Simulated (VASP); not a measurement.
Computed with PBE GGA, VASP's PBE PAW potentials (set 64) (plane waves; VASP).

The input files of a VASP run:

File KPOINTS:
```
Automatic mesh
0
Gamma
7 7 5
0 0 0
```

POSCAR:
```
P
5.708040
  0.2886708923  -0.9574284693   0.0000000000
  0.2886708923   0.9574284693   0.0000000000
  0.0000000000   0.0000000000   0.7960070357
P
4
Cart
  0.2912054227   0.1848832671   0.7255715571
  0.2874382676  -0.1837381827   0.0725783295
  0.2934336733   0.7726936036   0.3304360526
  0.2826062055  -0.7738386880   0.4634281321
```

INCAR:
```
SYSTEM = P
PREC = Accurate
ENCUT = 300
EDIFF = 1E-6
NELM = 100
ALGO = Normal
LREAL = .FALSE.
LASPH = .TRUE.
ISMEAR = -1
SIGMA = 0.1
GGA = PE
LWAVE = .FALSE.
LCHARG = .FALSE.
ISIF = 2
```

POTCAR, in this order: P (PBE.64 set). Program: vasp_std.

Q: What does the run give for the energy per atom (σ→0), largest force?

A: 
```yaml
energy per atom (σ→0): -5.363 eV/atom
largest_force: 0.562 eV/Å
```

**OSZICAR**
```
...
DAV:   6    -0.215036784859E+02    0.11859E+00   -0.77832E-02  4068   0.167E+00    0.618E+00
DAV:   7    -0.214555664275E+02    0.48112E-01   -0.13186E-01  4416   0.224E+00    0.296E-01
DAV:   8    -0.214555439403E+02    0.22487E-04   -0.11205E-02  4080   0.730E-01    0.157E-01
DAV:   9    -0.214556496592E+02   -0.10572E-03   -0.44323E-04  4830   0.150E-01    0.746E-02
DAV:  10    -0.214556785357E+02   -0.28876E-04   -0.79209E-05  4098   0.552E-02    0.262E-02
DAV:  11    -0.214556894870E+02   -0.10951E-04   -0.15079E-05  4566   0.320E-02    0.124E-02
DAV:  12    -0.214556900198E+02   -0.53280E-06   -0.76480E-07  2856   0.661E-03
   1 F= -.21455690E+02 E0= -.21453281E+02  d E =-.481788E-02
```

The structure comes from a computed database's P entry; how it stands against other phases isn't given here. The cell was not relaxed at this level, atoms are displaced from their ideal sites.
